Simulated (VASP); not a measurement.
ZnP:

```
Zn P
1.0
     4.36251    0.00000    0.00000
    -2.18126    3.77805    0.00000
     0.00000    0.00000    5.02929
Zn P
2 2
Direct
  0.00000 0.00000 0.00000
  0.00000 0.00000 0.50000
  0.33333 0.66667 0.61569
  0.66667 0.33333 0.38431
```

The cell was built by a generator and needn't be a form met in nature.

- Program: VASP 6.6.1
- Task: relaxation of cell and atoms
- Functional: PBE
- Potentials or basis: VASP PAW PBE potentials, release 64 (Zn, P)
- Cutoff: 600 eV
- k mesh: 7 × 7 × 5
- Occupations: gaussian, width 0.05 eV
- Spin: no spin polarisation

At the start: pressure -3.9 GPa; volume 20.72 Å³/atom.

Q: Where does the relaxation end?

A: Over 19 steps the energy falls by 333.8 meV/atom and the volume is 16.68 Å³/atom (-19.5 %); space group P6_3/mmc (No. 194, to 0.05 Å).

The path:
```tsv
step	energy change (eV)	largest force (eV/Å)	pressure (GPa)	volume (Å³)
1	0.0000	0.4113	-3.90	82.89
2	-0.1374	0.7401	-0.38	76.96
3	-0.1462	0.8468	0.98	75.28
4	-0.2272	0.8678	0.68	74.52
5	-0.5139	1.0312	-0.16	72.22
6	-1.2000	0.6741	-0.21	67.60
7	1.1484	4.2061	31.97	58.29
8	-1.3029	0.2785	0.31	66.55
9	-1.3233	0.0074	1.43	65.69
10	-1.2810	0.0774	-4.10	70.38
11	-1.3320	0.0349	-0.39	67.03
12	-1.3333	0.0232	0.13	66.57
13	-1.3348	0.0280	-0.11	66.77
14	-1.3348	0.0282	-0.09	66.77
15	-1.3349	0.0097	0.19	66.54
16	-1.3350	0.0166	0.06	66.63
17	-1.3350	0.0152	0.12	66.62
18	-1.3350	0.0164	0.08	66.62
19	-1.3350	0.0037	-0.06	66.71
```

Final structure:
```xyz
4
Lattice="3.7792 0.0000 0.0000 -1.8896 3.2729 0.0000 0.0000 0.0000 5.3934" Properties=species:S:1:pos:R:3 pbc="T T T"
Zn    0.0000    0.0000    0.0000
Zn    0.0000    0.0000    2.6967
P     0.0000    2.1819    4.0444
P     1.8896    1.0910    1.3490
```

Caveat: the volume moved by over 15 % at a fixed basis, so the end points are rough.

The PBE cell relaxation behind this (4 atoms in its input) took 9.4 min of wall time on one MPI rank of Intel Xeon Platinum 8259CL (Skylake/Cascade Lake). Command: `mpirun -np 1 vasp_std > vasp.out`. The host was shared, so the time is rough.
